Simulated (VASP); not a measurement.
These are G0W0 on PBE orbitals, VASP's PBE PAW potentials (set 64) (plane waves; VASP) values and carry that method's errors.

The input files of a VASP run:

KPOINTS:
```
kpoints
0
gamma
 5 5 5
```

### POSCAR
```
MgSe
1
    0.0000000000     2.9689300000     2.9689300000
    2.9689300000     0.0000000000     2.9689300000
    2.9689300000     2.9689300000     0.0000000000
Mg Se
1 1
Direct
  0.0000000000   0.0000000000   0.0000000000
  0.2500000000   0.2500000000   0.2500000000
```

### INCAR
```
# general
SYSTEM     =MgSe
PREC       =Normal
ENCUT      =500   # plane-wave cut-off (eV)
LREAL      =F
LASPH      =T   # aspherical one-centre terms
NBANDS     =96

# electronic loop
ALGO       =EVGW0

# smearing
ISMEAR     =0   # Gaussian
SIGMA      =0.01   # width (eV)

# functional
GGA        =PE   # PBE

# output
LWAVE      =T
LCHARG     =F

# other
ENCUTGW    =170
NELMGW     =1
NOMEGA     =64
NBANDSGW   =18
LSPECTRALGW=T
```

POTCAR, in this order: Mg_sv_GW Se_GW (PBE.64 set). Program: vasp_std. Read from the step before: W*.

What VASP printed:

File OUTCAR:
```
 ion  position               nearest neighbor table
   1  0.000  0.000  0.000-   2 2.57   2 2.57   2 2.57   2 2.57
   2  0.250  0.250  0.250-   1 2.57   1 2.57   1 2.57   1 2.57
  LATTYP: Found a face centered cubic cell.
 ALAT       =     5.9378600000
 Subroutine PRICEL returns:
 Original cell was already a primitive cell.
 Subroutine GETGRP returns: Found 24 space group operations
The static configuration has the point symmetry T_d .
The dynamic configuration has the point symmetry T_d .
 Subroutine INISYM returns: Found 24 space group operations
 Subroutine IBZKPT returns following result:
 Found     10 irreducible k-points:

 Following reciprocal coordinates:
            Coordinates               Weight
  0.000000  0.000000  0.000000      1.000000
  0.200000  0.000000  0.000000      8.000000
  0.400000  0.000000  0.000000      8.000000
  0.200000  0.200000  0.000000      6.000000
  0.400000  0.200000  0.000000     24.000000
 -0.400000  0.200000  0.000000     24.000000
 -0.200000  0.200000  0.000000     12.000000
  0.400000  0.400000  0.000000      6.000000
 -0.400000  0.400000  0.000000     12.000000
...
```

OSZICAR:
```
energies w=
    0.000    0.000    1.130    0.000    2.258    0.000    3.381    0.000
    4.498    0.000    5.606    0.000    6.705    0.000    7.792    0.000
    8.867    0.000    9.928    0.000   10.976    0.000   12.011    0.000
   13.032    0.000   14.040    0.000   15.035    0.000   16.019    0.000
   16.992    0.000   17.956    0.000   18.911    0.000   19.859    0.000
   20.802    0.000   21.741    0.000   22.678    0.000   23.615    0.000
   24.553    0.000   25.495    0.000   26.442    0.000   27.397    0.000
   28.363    0.000   29.340    0.000   30.333    0.000   31.344    0.000
   32.377    0.000   33.433    0.000   34.518    0.000   35.635    0.000
   36.789    0.000   37.984    0.000   39.225    0.000   40.520    0.000
   41.875    0.000   43.297    0.000   44.797    0.000   46.383    0.000
   48.068    0.000   49.866    0.000   51.793    0.000   53.868    0.000
   56.112    0.000   58.555    0.000   61.226    0.000   64.167    0.000
   67.426    0.000   71.061    0.000   75.150    0.000   79.787    0.000
   85.097    0.000   91.242    0.000   98.441    0.000  106.993    0.000
  117.320    0.000  130.035    0.000  146.069    0.000  166.899    0.000
NQ=   1    0.0000    0.0000    0.0000,
 performed        210000 updates of chi_q(r,r)
NQ=   2    0.2000    0.0000    0.0000,
 performed        569000 updates of chi_q(r,r)
NQ=   3    0.4000    0.0000    0.0000,
 performed        928000 updates of chi_q(r,r)
NQ=   4    0.2000    0.2000    0.0000,
 performed       1287000 updates of chi_q(r,r)
NQ=   5    0.4000    0.2000    0.0000,
 performed       1812000 updates of chi_q(r,r)
NQ=   6   -0.4000    0.2000    0.0000,
 performed       2337000 updates of chi_q(r,r)
NQ=   7   -0.2000    0.2000    0.0000,
 performed       2806000 updates of chi_q(r,r)
NQ=   8    0.4000    0.4000    0.0000,
 performed       3165000 updates of chi_q(r,r)
NQ=   9   -0.4000    0.4000    0.0000,
 performed       3634000 updates of chi_q(r,r)
NQ=  10   -0.4000    0.4000    0.2000,
 performed       4214000 updates of chi_q(r,r)
 resolving degeneracies of screened two electron integrals
```

OUTCAR:
```


 k-point   1 :       0.0000    0.0000    0.0000
  band No.  KS-energies  QP-energies   sigma(KS)   V_xc(KS)     V^pw_x(r,r')   Z            occupation Imag(sigma)

      1     -73.4397     -83.7403     -48.2418     -33.7329     -56.4884       0.7099       2.0000       0.7765
      2     -40.1973     -46.2845     -41.3160     -33.1044     -48.6025       0.7413       2.0000       0.4941
      3     -40.1973     -46.2845     -41.3160     -33.1044     -48.6025       0.7413       2.0000       0.4941
      4     -40.1973     -46.2845     -41.3160     -33.1044     -48.6025       0.7413       2.0000       0.4941
      5     -10.7063     -11.7485     -13.8501     -12.3801     -19.8407       0.7089       2.0000       1.7183
      6       0.9092      -0.1129     -13.2617     -11.9406     -14.7993       0.7737       2.0000       0.2423
      7       0.9092      -0.1129     -13.2617     -11.9406     -14.7993       0.7737       2.0000       0.2423
      8       0.9092      -0.1129     -13.2617     -11.9406     -14.7993       0.7737       2.0000       0.2423
      9       3.5598       4.0873      -7.9995      -8.6514      -4.9173       0.8093       0.0000      -0.2112
     10       8.0415       8.7431      -8.2669      -9.1544      -4.5222       0.7905       0.0000      -0.3139
     11       8.0415       8.7431      -8.2669      -9.1544      -4.5222       0.7905       0.0000      -0.3139
     12       8.0415       8.7431      -8.2669      -9.1544      -4.5222       0.7905       0.0000      -0.3139
     13      11.2046      11.9347      -7.7185      -8.6451      -3.5631       0.7880       0.0000      -0.4334
     14      11.2046      11.9347      -7.7185      -8.6451      -3.5631       0.7880       0.0000      -0.4334
     15      12.6117      13.1049      -7.3630      -7.9893      -2.7836       0.7875       0.0000      -0.5991
     16      13.4627      13.8398      -6.4171      -6.8914      -1.8069       0.7949       0.0000      -0.7382
     17      13.4627      13.8398      -6.4171      -6.8914      -1.8069       0.7949       0.0000      -0.7382
     18      13.4627      13.8398      -6.4171      -6.8914      -1.8069       0.7949       0.0000      -0.7382

 k-point   2 :       0.2000    0.0000    0.0000
  band No.  KS-energies  QP-energies   sigma(KS)   V_xc(KS)     V^pw_x(r,r')   Z            occupation Imag(sigma)

      1     -73.4388     -83.7664     -48.2416     -33.7323     -56.4877       0.7118       2.0000       0.7764
      2     -40.1975     -46.2818     -41.3158     -33.1036     -48.6022       0.7409       2.0000       0.4943
      3     -40.1975     -46.2818     -41.3158     -33.1036     -48.6022       0.7409       2.0000       0.4943
      4     -40.1975     -46.2818     -41.3158     -33.1036     -48.6022       0.7409       2.0000       0.4943
      5     -10.5277     -11.5438     -13.9463     -12.5139     -19.8842       0.7094       2.0000       1.6762
      6      -0.6010      -1.7151     -12.2716     -10.8152     -14.0431       0.7649       2.0000       0.3032
      7       0.7712      -0.2663     -13.2189     -11.8767     -14.7915       0.7730       2.0000       0.2478
      8       0.7712      -0.2663     -13.2189     -11.8767     -14.7915       0.7730       2.0000       0.2478
      9       4.8718       5.4478      -8.4768      -9.1959      -5.2566       0.8010       0.0000      -0.2337
     10       7.8968       8.5546      -8.3880      -9.2197      -4.6431       0.7910       0.0000      -0.3243
     11       8.3297       9.0210      -8.1809      -9.0589      -4.3642       0.7873       0.0000      -0.3315
     12       8.3297       9.0210      -8.1809      -9.0589      -4.3642       0.7873       0.0000      -0.3315
     13      10.4903      11.1135      -7.3805      -8.1698      -3.2954       0.7895       0.0000      -0.4210
     14      10.4903      11.1135      -7.3805      -8.1698      -3.2954       0.7895       0.0000      -0.4210
     15      12.0786      12.3908      -6.2241      -6.6164      -1.8019       0.7958       0.0000      -0.6096
     16      14.6452      15.2796      -7.7085      -8.5079      -2.9353       0.7936       0.0000      -0.7600
     17      15.8194      16.3835      -6.9432      -7.6469      -2.1115       0.8016       0.0000      -0.9106
     18      15.8194      16.3835      -6.9432      -7.6469      -2.1115       0.8016       0.0000      -0.9106

 k-point   3 :       0.4000    0.0000    0.0000
  band No.  KS-energies  QP-energies   sigma(KS)   V_xc(KS)     V^pw_x(r,r')   Z            occupation Imag(sigma)

      1     -73.4380     -83.8519     -48.2413     -33.7319     -56.4873       0.7177       2.0000       0.7763
      2     -40.1979     -46.2517     -41.3155     -33.1023     -48.6016       0.7371       2.0000       0.4946
      3     -40.1979     -46.2517     -41.3155     -33.1023     -48.6016       0.7371       2.0000       0.4946
      4     -40.1979     -46.2517     -41.3155     -33.1023     -48.6016       0.7371       2.0000       0.4946
      5     -10.2019     -11.1673     -14.1517     -12.7915     -19.9896       0.7098       2.0000       1.5963
      6      -2.0903      -3.3717     -11.8848     -10.1812     -14.2062       0.7522       2.0000       0.4276
      7       0.5743      -0.4841     -13.1804     -11.8059     -14.8132       0.7701       2.0000       0.2570
      8       0.5743      -0.4841     -13.1804     -11.8059     -14.8132       0.7701       2.0000       0.2570
      9       5.1790       5.7795      -8.0782      -8.8264      -4.7549       0.8025       0.0000      -0.2400
     10       7.9506       8.5639      -7.6409      -8.4133      -3.9268       0.7941       0.0000      -0.3150
     11       7.9506       8.5639      -7.6409      -8.4133      -3.9268       0.7941       0.0000      -0.3150
     12       8.9526       9.4474      -7.7663      -8.4005      -3.6774       0.7801       0.0000      -0.4447
     13      11.9590      12.4584      -7.2148      -7.8480      -2.7549       0.7888       0.0000      -0.5759
     14      12.2476      12.9492      -7.9094      -8.8044      -3.4491       0.7840       0.0000      -0.5617
     15      12.2476      12.9492      -7.9094      -8.8044      -3.4491       0.7840       0.0000      -0.5617
     16      15.7879      16.5599      -8.0374      -9.0120      -3.0234       0.7921       0.0000      -0.9205
     17      15.7879      16.5599      -8.0374      -9.0120      -3.0234       0.7921       0.0000      -0.9205
     18      15.9514      16.9568      -8.7217      -9.9843      -3.7443       0.7962       0.0000      -0.9126

 k-point   4 :       0.2000    0.2000    0.0000
  band No.  KS-energies  QP-energies   sigma(KS)   V_xc(KS)     V^pw_x(r,r')   Z            occupation Imag(sigma)

      1     -73.4385     -83.8507     -48.2415     -33.7321     -56.4875       0.7176       2.0000       0.7764
      2     -40.1976     -46.2650     -41.3158     -33.1034     -48.6021       0.7388       2.0000       0.4944
      3     -40.1976     -46.2650     -41.3158     -33.1034     -48.6021       0.7388       2.0000       0.4944
      4     -40.1976     -46.2650     -41.3158     -33.1034     -48.6021       0.7388       2.0000       0.4944
      5     -10.4685     -11.4770     -13.9781     -12.5581     -19.8983       0.7102       2.0000       1.6625
      6      -0.5653      -1.6601     -12.3020     -10.8733     -14.0394       0.7662       2.0000       0.2987
      7       0.4645      -0.6043     -13.0308     -11.6416     -14.6695       0.7694       2.0000       0.2604
      8       0.4645      -0.6043     -13.0308     -11.6416     -14.6695       0.7694       2.0000       0.2604
      9       5.3722       5.9229      -8.5220      -9.2130      -5.2561       0.7970       0.0000      -0.2486
     10       6.8757       7.5269      -8.1712      -8.9886      -4.5861       0.7966       0.0000      -0.2808
     11       8.7636       9.2713      -6.9775      -7.6158      -3.1536       0.7955       0.0000      -0.3513
     12       9.1126       9.8450      -8.4684      -9.4016      -4.4874       0.7847       0.0000      -0.3740
     13       9.1126       9.8450      -8.4684      -9.4016      -4.4874       0.7847       0.0000      -0.3740
     14      11.8480      12.5821      -7.7532      -8.6848      -3.4762       0.7880       0.0000      -0.4843
     15      14.5703      15.0087      -6.5414      -7.0898      -1.8473       0.7995       0.0000      -0.8149
     16      14.5703      15.0087      -6.5414      -7.0898      -1.8473       0.7995       0.0000      -0.8149
     17      14.7870      15.3103      -7.2114      -7.8708      -2.4927       0.7937       0.0000      -0.7467
     18      15.0029      15.5970      -7.1720      -7.9107      -2.5025       0.8043       0.0000      -0.8129

 k-point   5 :       0.4000    0.2000    0.0000
  band No.  KS-energies  QP-energies   sigma(KS)   V_xc(KS)     V^pw_x(r,r')   Z            occupation Imag(sigma)

      1     -73.4378     -83.9902     -48.2413     -33.7318     -56.4871       0.7273       2.0000       0.7763
      2     -40.1979     -46.2408     -41.3155     -33.1022     -48.6015       0.7357       2.0000       0.4946
      3     -40.1979     -46.2408     -41.3155     -33.1022     -48.6015       0.7357       2.0000       0.4946
      4     -40.1979     -46.2408     -41.3155     -33.1022     -48.6015       0.7357       2.0000       0.4946
      5     -10.1870     -11.1549     -14.1530     -12.7951     -19.9869       0.7128       2.0000       1.5932
      6      -1.6496      -2.8816     -12.0639     -10.4388     -14.2200       0.7581       2.0000       0.3856
      7      -0.0068      -1.1118     -12.7391     -11.3004     -14.4604       0.7681       2.0000       0.2804
      8       0.2356      -0.8581     -12.9692     -11.5430     -14.6765       0.7669       2.0000       0.2717
      9       5.7264       6.2228      -7.6119      -8.2316      -4.2280       0.8009       0.0000      -0.2616
     10       7.1309       7.7886      -8.4286      -9.2597      -4.7935       0.7914       0.0000      -0.2996
     11       8.1340       8.7341      -7.7893      -8.5456      -4.0387       0.7935       0.0000      -0.3276
     12       9.2526       9.9286      -8.0334      -8.8933      -4.0433       0.7860       0.0000      -0.3831
     13      11.1997      11.8615      -8.1145      -8.9656      -3.6573       0.7776       0.0000      -0.5551
     14      13.2046      13.9596      -8.0470      -9.0077      -3.4664       0.7859       0.0000      -0.6270
     15      13.7003      14.2565      -7.1206      -7.8198      -2.5365       0.7955       0.0000      -0.6972
     16      15.4622      16.2265      -7.9936      -8.9583      -3.0184       0.7923       0.0000      -0.8909
     17      15.8324      16.6868      -8.2586      -9.3338      -3.3381       0.7947       0.0000      -0.8848
...
```
(Selected blocks of OUTCAR.)

The mesh is coarse and the basis finite, so the quasiparticle values are not converged.

The structure comes from a computed database's MgSe entry (F-43m); how it stands against other phases isn't given here. The cell was not relaxed at this level.
